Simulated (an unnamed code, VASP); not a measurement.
# Cross-check of Ca11Al10O26 (glassy 69CaO-31Al2O3 (mol %)) between VASP and the unnamed code, part 2 of 2

Wanted: the spread between two codes on one cell, functional and k mesh. Of the first pair: The structure shown is the start of the unnamed-code relaxation below; VASP solves that cell, so the two are compared at the walk's first step.

VASP 6.6.1 and the unnamed code.

So far: The structure; the unnamed code: relaxation, PBEsol; VASP: single point, PBEsol, start cell, pair 1.

## Step 4: Differences

Known differences besides the potentials themselves: fixed occupations in the unnamed code, narrow Gaussian smearing in VASP; the cutoff is 420 eV in the unnamed code and 520 eV in VASP (PREC = Accurate, projectors in real space); the unnamed code makes its cores anew for this functional, VASP keeps those of its PBE data sets. Total energies have different zeros and are not compared.

Forces on 10 of the 141 atoms, those with the largest forces and the largest differences (eV/Å; atoms numbered as in POSCAR):

| atom | unnamed code x, y, z | VASP x, y, z |
| --- | --- | --- |
| Ca16 | -0.137, -0.056, -0.144 | -0.096, -0.037, -0.099 |
| Ca20 | 0.010, 0.157, -0.056 | 0.007, 0.108, -0.037 |
| Ca31 | 0.101, 0.101, -0.097 | 0.071, 0.068, -0.060 |
| O74 | -0.251, -0.047, -0.159 | -0.232, -0.083, -0.140 |
| O91 | 0.136, 0.002, -0.253 | 0.128, 0.007, -0.242 |
| O93 | -0.092, -0.240, 0.133 | -0.111, -0.212, 0.136 |
| O95 | 0.158, 0.283, -0.028 | 0.159, 0.265, -0.031 |
| O110 | 0.339, -0.148, -0.100 | 0.307, -0.134, -0.074 |
| O127 | -0.075, -0.268, -0.036 | -0.086, -0.253, -0.042 |
| O141 | 0.155, 0.174, 0.153 | 0.168, 0.154, 0.154 |

The forces differ by 16 meV/Å r.m.s., which is 17.3 % of the r.m.s. force of 0.093 eV/Å (both taken over all components).

## Step 5: unnamed code: relaxation, PBEsol

This run makes the geometry at which the two programs are then compared.

The structure compared here is the end of the unnamed-code relaxation.

This is the run of step 2 again, met here at its other cell.

## Step 6: VASP: single point, PBEsol, relaxed atoms in a fixed cell, pair 2

The same cell, functional and mesh now go to VASP, with its own data sets.

Input file INCAR:

```
SYSTEM = Ca11Al10O26
PREC = Accurate
ENCUT = 600
EDIFF = 1E-06
NELM = 120
ISMEAR = 0
SIGMA = 0.01
LREAL = Auto
ALGO = Normal
GGA = PS
NBANDS = 542
LORBIT = 11
LWAVE = .FALSE.
LCHARG = .FALSE.
ISIF = 2
LASPH = .TRUE.
GGA_COMPAT = .FALSE.
EFERMI = MIDGAP
```

Input file POSCAR:

```
Ca11Al10O26
1.0
   12.3824100000     -0.1618100000     -0.0548400000
   -0.1618100000     12.0324100000      0.1674400000
   -0.0548400000      0.1674400000     12.1178500000
Ca Al O
33 30 78
Direct
    0.7207900000      0.2764600000      0.6209300000
    0.1174500000      0.7625800000      0.5484900000
    0.1895400000      0.0513100000      0.7654500000
    0.7155400000      0.4599800000      0.3797700000
    0.9768600000      0.9795000000      0.6601400000
    0.9452600000      0.2071100000      0.5321600000
    0.8530300000      0.2566800000      0.2919600000
    0.4748000000      0.9645300000      0.4059500000
    0.2597200000      0.9226000000      0.0868400000
    0.4622100000      0.1540700000      0.6029300000
    0.4733000000      0.1998900000      0.0537000000
    0.4137500000      0.7063900000      0.1731100000
    0.6783900000      0.0839900000      0.9406600000
    0.0931800000      0.2899100000      0.7283100000
    0.5562100000      0.7268300000      0.9306600000
    0.8647600000      0.7026200000      0.3438600000
    0.5480400000      0.3277900000      0.8434500000
    0.0211300000      0.3846700000      0.0186400000
    0.9161000000      0.4673700000      0.5155700000
    0.6890600000      0.5872600000      0.1699100000
    0.6999600000      0.5928000000      0.6949100000
    0.0705900000      0.7524500000      0.1640100000
    0.0168400000      0.9488300000      0.9700800000
    0.9081700000      0.6367900000      0.9915800000
    0.2001900000      0.6016900000      0.0020100000
    0.6913100000      0.9789000000      0.6855200000
    0.9400100000      0.9580300000      0.3855700000
    0.5782800000      0.2316000000      0.3118400000
    0.1087600000      0.0882300000      0.2309000000
    0.4494300000      0.9582400000      0.8533500000
[... 105 atom lines left out ...]
    0.8075300000      0.3128400000      0.4593200000
    0.8448400000      0.0396600000      0.5204800000
    0.1385300000      0.7862600000      0.9666500000
    0.4010800000      0.6245600000      0.3496500000
    0.1415100000      0.6536600000      0.7881100000
    0.7432400000      0.4343200000      0.8081600000
```

Input file KPOINTS:

```
Automatic mesh
0
Gamma
1 1 1
0 0 0
```

The projector-augmented-wave data sets are Ca_sv, Al and O (PBE family, release 64).

Command:

```console
export OMP_NUM_THREADS=3
mpirun -np 1 vasp_gam
```

Numbers of over 12 decimals in the logs are rounded to 6 here.

Output:

```text
[banner, memory and clock lines left out]
running    1 mpi-ranks, on    1 nodes
[...]
Offloading initialized ...    1 GPUs detected
[...]
[... a notice as in an earlier step ...]

 LDA part: xc-table for (Slater+PW92), standard interpolation
 POSCAR, INCAR and KPOINTS ok, starting setup
[...]
entering main loop
       N       E                     dE             d eps       ncg     rms          rms(c)
DAV:   1     0.126833517919E+05    0.12683E+05   -0.54907E+05  1084   0.191E+03
DAV:   2     0.469895463814E+03   -0.12213E+05   -0.11810E+05  1266   0.535E+02
DAV:   3    -0.106301840789E+04   -0.15329E+04   -0.15215E+04  1344   0.191E+02
DAV:   4    -0.113899953117E+04   -0.75981E+02   -0.75622E+02  1392   0.412E+01
[...]
DAV:  19    -0.101588267665E+04    0.16036E-05   -0.67880E-06  1120   0.554E-03    0.548E-03
DAV:  20    -0.101588267558E+04    0.10684E-05   -0.83229E-06  1112   0.482E-03    0.319E-03
DAV:  21    -0.101588267559E+04   -0.11227E-07   -0.15549E-06   712   0.250E-03
   1 F= -.10158827E+04 E0= -.10158827E+04  d E =0.000000E+00
```

Parts of OUTCAR (step 6):

```text
  FREE ENERGIE OF THE ION-ELECTRON SYSTEM (eV)
  ---------------------------------------------------
  free  energy   TOTEN  =     -1015.8826755914 eV

  energy  without entropy=    -1015.8826755914  energy(sigma->0) =    -1015.88267559

[... 1 part as in an earlier step ...]

[... 1 further part left out ...]
[key lines of the parts left out:]
E-fermi :   4.5591
```

The run ends at a pressure of -2.19 GPa, with forces up to 0.069 eV/Å.

## Step 7: Differences

What differs besides the data sets and the points named for the pairs above, as far as they apply: the cutoff is 420 eV in the unnamed code and 600 eV in VASP (PREC = Accurate, projectors in real space). Total energies have different zeros and are not compared.

The two programs side by side:

| quantity | unnamed code | VASP | difference |
| --- | --- | --- | --- |
| pressure (GPa) | -2.45 | -2.19 | -0.26 |
| gap on the k mesh (eV) | 3.276 | 3.270 | +0.006 |

The largest component of a force difference here is 55 meV/Å. A gap on the mesh is an upper bound, since the band edges may lie between its points.

## Step 8: What came out

* r.m.s. force difference (single point, PBEsol, start cell, pair 1): 16 meV/Å
* r.m.s. force difference (single point, PBEsol, relaxed atoms in a fixed cell, pair 2): 17 meV/Å

What this shows: The r.m.s. force difference is 17 meV/Å (single point, PBEsol, relaxed atoms in a fixed cell, pair 2), beyond the 12 meV/Å picked in this series as the mark of a large difference. What causes the difference of the single point, PBEsol, start cell, pair 1 pair stays open here. What causes the difference of the single point, PBEsol, relaxed atoms in a fixed cell, pair 2 pair stays open here. Such differences can come from data sets, numerical settings and the points named under the comparisons, not from the functional's error against experiment.

[Lines on the potential files, build, host, timing and source positions are cut from VASP's logs without a mark.]

[Logs are printed without paths, hosts, clocks, repeated set-up lines and the standing remarks that a program may print on its own settings, such as how far it seeks lower states.]

[Hosts, paths, dates, database ids (printed as entryN), source tags and the programs' standing remarks are cut or masked in the printed files.]

[VASP runs that did not converge can be left out without a line of their own.]
